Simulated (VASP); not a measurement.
# BiSBr (P1) in VASP: notebook

Runs on BiSBr. Level: PBE. Tasks: single point.

All numbers are computed with VASP 6.6.1; they aren't measurements. Logs are shortened: lines on timing, memory, paths and dates and some standing lists are left out, and cuts for length are marked.

## Step 1: The cell of the first run

The typed cell holds 12 atoms: a = 8.143 Å, b = 9.816 Å, c = 4.022 Å, α = 90.01°, β = 89.26°, γ = 90.85°.

## Step 2: Single point, PBE

Contents of INCAR:

```
SYSTEM = BiSBr
  ALGO = Normal
  EDIFF = 1E-6
  ENCUT = 520
  GGA = PE
  ISIF = 2
  ISMEAR = 1
  LASPH = .TRUE.
  LCHARG = .TRUE.
  LELF = .TRUE.
  LREAL = .FALSE.
  LVHAR = .TRUE.
  LWAVE = .FALSE.
  NBANDS = 68
  NELM = 100
  PREC = Accurate
  SIGMA = 0.15
```

Contents of KPOINTS:

```
k-points
0
G
  2 2 4
  0 0 0
```

Contents of POSCAR:

```
BiSBr
1.0
    8.1424130000     -0.0599460000      0.0522120000
   -0.0725030000      9.8158750000     -0.0005630000
    0.0261060000     -0.0002330000      4.0214900000
Bi S Br
4 4 4
Direct
    0.1166020114      0.1318980756      0.1982790544
    0.8571566182      0.8673411739      0.8001473214
    0.6148219625      0.3756170527      0.3000851396
    0.3502672269      0.6646510949      0.7680141057
    0.8082518599      0.0511934322      0.2268913701
    0.1636630478      0.9695353543      0.7206042222
    0.2948534303      0.4602725165      0.1897163107
    0.6847312303      0.5587416336      0.7945672834
    0.4994550654      0.8113608452      0.2759778710
    0.4975565799      0.2024622915      0.7897785552
    0.9237661642      0.6746334212      0.2671540000
    0.0223472928      0.3493611909      0.7130869139
```

Potentials or basis: VASP PAW PBE potentials, release 64 (Bi_d, S, Br).

Command:

```
$ cat potpaw_PBE.64/Bi_d/POTCAR potpaw_PBE.64/S/POTCAR potpaw_PBE.64/Br/POTCAR > POTCAR
$ mpirun -np 1 vasp_std > vasp.out
```

OUTCAR:

```text
SYSTEM = BiSBr
   EDIFF = 1E-6
   ENCUT = 520
   GGA = PE
   ISIF = 2
   ISMEAR = 1
   LASPH = .TRUE.
   LREAL = .FALSE.
   NELM = 100
   PREC = Accurate

 ion  position               nearest neighbor table
   1  0.117  0.132  0.198-   6 2.52   5 2.62   6 2.67  12 3.01  12 3.07   2 3.70
   2  0.857  0.867  0.800-   5 2.52   6 2.69  11 2.73  11 2.91   5 2.96   8 3.32   1 3.70
   3  0.615  0.376  0.300-   8 2.74  10 2.75   8 2.76   7 2.79  10 2.83
   4  0.350  0.665  0.768-   7 2.66   9 2.71   9 2.78   8 2.93   7 3.10
   5  0.808  0.051  0.227-   2 2.52   1 2.62   2 2.96
   6  0.164  0.970  0.721-   1 2.52   1 2.67   2 2.69
   7  0.295  0.460  0.190-   4 2.66   3 2.79   4 3.10
   8  0.685  0.559  0.795-   3 2.74   3 2.76   4 2.93   2 3.32
   9  0.499  0.811  0.276-   4 2.71   4 2.78
  10  0.498  0.202  0.790-   3 2.75   3 2.83
  11  0.924  0.675  0.267-   2 2.73   2 2.91
  12  0.022  0.349  0.713-   1 3.01   1 3.07

  LATTYP: Found a triclinic cell.
 ALAT       =     8.1428010585
 B/A-ratio  =     1.2054995212
 C/A-ratio  =     0.4938810014
 COS(alpha) =     0.0001632360
 COS(beta)  =     0.0129035132
 COS(gamma) =     0.0147477539

  Lattice vectors:

 A1 = (  -8.1424130000,   0.0599460000,  -0.0522120000)
 A2 = (  -0.0725030000,   9.8158750000,  -0.0005630000)
 A3 = (  -0.0261060000,   0.0002330000,  -4.0214900000)

Analysis of symmetry for initial positions (statically):
=====================================================================
 Subroutine PRICEL returns:
 Original cell was already a primitive cell.

 Routine SETGRP: Setting up the symmetry group for a
 triclinic supercell.

 Subroutine GETGRP returns: Found  1 space group operations
 (whereof  1 operations were pure point group operations)
 out of a pool of  2 trial point group operations.

The static configuration has the point symmetry C_1 .

Analysis of symmetry for dynamics (positions and initial velocities):
=====================================================================
 Subroutine PRICEL returns:
 Original cell was already a primitive cell.

 Routine SETGRP: Setting up the symmetry group for a
 triclinic supercell.

 Subroutine GETGRP returns: Found  1 space group operations
 (whereof  1 operations were pure point group operations)
 out of a pool of  2 trial point group operations.

The dynamic configuration has the point symmetry C_1 .

[... 115 lines left out ...]
   PSTRESS=    0.0 pullay stress
   NELECT =     112.0000    total number of electrons
   NUPDOWN=      -1.0000    fix difference up-down
   EMIN   =  10.00;   EMAX   =-10.00  energy-range for DOS
   EFERMI =   0.00;   METHOD = LEGACY
   ISMEAR =     1;   SIGMA  =   0.15  broadening in eV -4-tet -1-fermi 0-gaus
   EFERMI_NEDOS =   21; number of points for ismear=-14 and -15
   IALGO  =     38    algorithm
   IMIX   =      4    mixing-type and parameters
     AMIX     =   0.40;   BMIX     =  1.00
     AMIX_MAG =   1.60;   BMIX_MAG =  1.00
  volume/ion in A,a.u.               =      26.78       180.74
  Fermi-wavevector in a.u.,A,eV,Ry     =   1.152051  2.177061 18.057944  1.327221
  Thomas-Fermi vector in A             =   2.288705
   LORBIT       =      0    0 simple, 1 ext, 2 COOP (PROOUT), +10 PAW based schemes
   GGA     = PE    functional components
   LHFCALC =     F    Hartree Fock is set to
   AEXX    =    0.0000 exact exchange contribution
   IVDW    =     0    specifies the selected vdW correction
   LEPSILON=     F    determine dielectric tensor
   LRPA    =     F    only Hartree local field effects (RPA)
 non-spin polarized calculation
 Methfessel and Paxton  Order N= 1 SIGMA  =   0.15
  energy-cutoff  :      520.00
  volume of cell :      321.39
 maximum number of plane-waves:      8688
 NGX is ok and might be reduce to    64
   NGX = 31   NGY = 37   NGZ = 15

 number of electron     112.0000015 magnetization

 Free energy of the ion-electron system (eV)
  ---------------------------------------------------
  ext. energy  EPLUGINS =         0.00000000
  ---------------------------------------------------
  free energy    TOTEN  =       -42.36851684 eV

  energy without entropy =      -42.37658225  energy(sigma->0) =      -42.37120531

 E-fermi :   4.3814     XC(G=0):  -9.3833

 val. band max:        4.3395966185   @ k =   0.5000   0.0000   0.0000
 cond. band min:       5.6017962537   @ k =   0.0000   0.0000   0.0000
 fundamental gap:      1.2621996352
 Fermi energy:         4.3813571251

 k-point     1 :       0.0000    0.0000    0.0000
  band No.  band energies     occupation
      1     -18.6106      2.00000
      2     -18.6074      2.00000
      3     -18.5823      2.00000
      4     -18.5638      2.00000
      5     -18.5492      2.00000
      6     -18.5448      2.00000
[... 841 lines left out ...]
     67       9.0861      0.00000
     68       9.4795      0.00000

------------------------ aborting loop because EDIFF is reached ----------------------------------------

  FORCE on cell =-STRESS in cart. coord.  units (eV):
  Direction    XX          YY          ZZ          XY          YZ          ZX
  --------------------------------------------------------------------------------------
  -------------------------------------------------------------------------------------
  Total        3.9636758     13.1062526     19.4376113      3.6540093      1.5097173     -2.5629917
  in kB       19.7597418     65.3373738     96.9005030     18.2159904      7.5262521    -12.7770423
  external PRESSURE =      60.6658728 kB  Pullay stress =       0.0000000 kB

 VOLUME and BASIS-vectors are now :
 -----------------------------------------------------------------------------
  energy-cutoff  :      520.00
  volume of cell :      321.39
      direct lattice vectors                 reciprocal lattice vectors
     8.142413000 -0.059946000  0.052212000     0.122825508  0.000907180 -0.000797284
    -0.072503000  9.815875000 -0.000563000     0.000750063  0.101881328  0.000001034
     0.026106000 -0.000233000  4.021490000    -0.001594569  0.000002485  0.248674404

 POSITION                                       TOTAL-FORCE (eV/Angst)
 -----------------------------------------------------------------------------------
      0.94504      1.28766      0.80339        -0.257988      1.863681      0.528902
      6.93733      8.46214      3.26205        -0.425007      0.038886     -1.014603
      4.98673      3.65008      1.23868         0.157486      1.454829     -0.259453
      2.82388      6.50296      3.10647        -0.209750     -2.329774      0.094716
      6.58333      0.45400      0.95461         0.246285      0.971392      0.993253
      1.28113      9.50686      2.90590         0.154638     -1.816270     -0.378166
      2.37240      4.50026      0.77808         1.250740      0.471527      1.190708
      5.55560      5.44331      3.23078        -1.845504      0.004853     -0.522685
      4.01515      7.93421      1.13546         0.887527      1.633766     -0.678817
      4.05725      1.95733      3.20195        -0.887772     -1.461349     -0.085084
      7.47975      6.56668      1.12221         1.677809     -0.351168      0.031801
      0.17525      3.42778      2.86864        -0.748465     -0.480374      0.099427
 -----------------------------------------------------------------------------------
    total drift:                                0.000590      0.000239      0.000342

  FREE ENERGIE OF THE ION-ELECTRON SYSTEM (eV)
  ---------------------------------------------------
  free  energy   TOTEN  =       -42.3685168441 eV

  energy  without entropy=      -42.3765822499  energy(sigma->0) =      -42.37120531
```

stdout:

```text
POSCAR found type information on POSCAR BiS Br
 POSCAR found :  3 types and      12 ions
 scaLAPACK will be used
 LDA part: xc-table for (Slater+PW92), standard interpolation
 POSCAR, INCAR and KPOINTS ok, starting setup
 FFT: planning ... GRIDC
 FFT: planning ... GRID_SOFT
 FFT: planning ... GRID
 WAVECAR not read
 entering main loop
```

It took 3.2 min on 1 thread of AMD EPYC 9R45 (Zen 5), shared host; peak memory 0.46 GiB.

Results:

```
Free energy            : -42.3685 eV
Pressure               : 6.1 GPa
Largest force          : 2.341 eV/Å
Band gap on the k mesh : 1.26 eV (least direct gap 1.45 eV)
```

Forces on the atoms (eV/Å):
```
Bi  -0.258  1.864  0.529
Bi  -0.425  0.039 -1.015
Bi   0.157  1.455 -0.259
Bi  -0.210 -2.330  0.095
S    0.246  0.971  0.993
S    0.155 -1.816 -0.378
S    1.251  0.472  1.191
S   -1.846  0.005 -0.523
Br   0.888  1.634 -0.679
Br  -0.888 -1.461 -0.085
Br   1.678 -0.351  0.032
Br  -0.748 -0.480  0.099
```

Caveat: the stress differs along the axes, from 2 to 10 GPa; spin-orbit coupling is left out, which moves the levels of the heavy elements; forces of over 1 eV/Å act on the atoms, so gaps and moduli don't describe the material at rest.

## Step 3: Single point, PBE

Contents of INCAR:

```
ALGO     = Normal         # electronic algorithm
EDIFF    = 1E-7           # SCF threshold, eV
ENCUT    = 520            # plane-wave cutoff, eV
GGA      = PE             # functional
ISIF     = 2              # what is computed and relaxed
ISMEAR   = 1              # smearing method
LASPH    = T              # aspherical terms in the spheres
LCHARG   = F              # write CHGCAR
LREAL    = F              # projectors in reciprocal space
LWAVE    = F              # write WAVECAR
NBANDS   = 68             # bands
NELM     = 100            # most SCF steps
PREC     = Accurate       # precision mode
SIGMA    = 0.15           # smearing width, eV
```

Contents of KPOINTS:

```
k-points
0
Gamma
  2 2 4
```

Contents of POSCAR:

```
BiSBr
1.0
    8.1424130000     -0.0599460000      0.0522120000
   -0.0725030000      9.8158750000     -0.0005630000
    0.0261060000     -0.0002330000      4.0214900000
Bi S Br
4 4 4
Direct
    0.1160663065      0.1338918947      0.1991021555
    0.8549408220      0.8659535334      0.7998148352
    0.6184041301      0.3761784963      0.2928921052
    0.3486447069      0.6641821586      0.7690571149
    0.8096676645      0.0510329122      0.2461319967
    0.1666265280      0.9549972253      0.7115665485
    0.3078176303      0.4700189846      0.2024251824
    0.6693071922      0.5635954305      0.7983136691
    0.5016969817      0.8167069911      0.2661334986
    0.4926155672      0.1976003027      0.7877199259
    0.9322179862      0.6682377376      0.2676545888
    0.0226183246      0.3448450185      0.7155273791
```

Potentials or basis: VASP PAW PBE potentials, release 64 (Bi_d, S, Br).

Command:

```
$ cat potpaw_PBE.64/Bi_d/POTCAR potpaw_PBE.64/S/POTCAR potpaw_PBE.64/Br/POTCAR > POTCAR
$ mpirun -np 1 vasp_std > vasp.out
```

Run time: 3.8 min. Hardware: 1 thread of AMD EPYC 9R45 (Zen 5), shared host; peak memory 0.48 GiB.

It converged, with:

```
Free energy            : -43.3562 eV
Pressure               : 4.8 GPa
Largest force          : 1.643 eV/Å
Band gap on the k mesh : 1.39 eV (least direct gap 1.64 eV)
```

Forces on the atoms (eV/Å):
```
Bi   0.062  0.674  0.206
Bi  -0.233  0.009 -0.745
Bi   0.001  1.251 -0.094
Bi   0.006 -1.614 -0.308
S    0.297  0.671  0.518
S   -0.284 -0.586  0.160
S    0.620 -0.274  1.334
S   -1.241 -0.100 -0.709
Br   0.695  1.392 -0.365
Br  -0.653 -0.968 -0.080
Br   1.384 -0.141  0.024
Br  -0.655 -0.313  0.060
```

Stress tensor (GPa, compression positive):
```
 2.23  1.90 -0.79
 1.90  4.95 -0.03
-0.79 -0.03  7.17
```

Levels at points of the mesh, in eV from the valence-band top:
| k point | band 53 | band 54 | band 55 | band 56 | band 57 | band 58 | band 59 | band 60 |
| --- | --- | --- | --- | --- | --- | --- | --- | --- |
| (0.00, 0.00, 0.00) | -0.88 | -0.62 | -0.45 | -0.27 | 1.51 | 1.86 | 2.27 | 2.36 |
| (0.50, 0.00, 0.00) | -0.70 | -0.61 | -0.37 | 0.00 | 1.70 | 1.88 | 2.19 | 2.30 |
| (0.00, 0.50, 0.00) | -0.79 | -0.66 | -0.46 | -0.19 | 1.44 | 1.70 | 2.10 | 2.36 |
| (0.50, 0.50, 0.00) | -0.75 | -0.69 | -0.46 | -0.27 | 1.39 | 1.75 | 2.28 | 2.45 |
| (0.00, 0.00, 0.50) | -0.82 | -0.80 | -0.55 | -0.48 | 2.22 | 2.46 | 2.76 | 2.86 |
| (0.50, 0.00, 0.50) | -1.05 | -1.01 | -0.61 | -0.49 | 2.20 | 2.47 | 2.61 | 2.74 |
| (0.00, 0.50, 0.50) | -0.85 | -0.58 | -0.49 | -0.36 | 2.18 | 2.22 | 2.40 | 2.57 |
| (0.50, 0.50, 0.50) | -1.04 | -0.95 | -0.56 | -0.41 | 2.45 | 2.62 | 2.93 | 2.94 |

Caveat: the cell stands under pressure; spin-orbit coupling is left out, which moves the levels of the heavy elements; forces of over 1 eV/Å act on the atoms, so gaps and moduli don't describe the material at rest. A k mesh can miss the band edges.

(Part 1 of 2 ends here.)
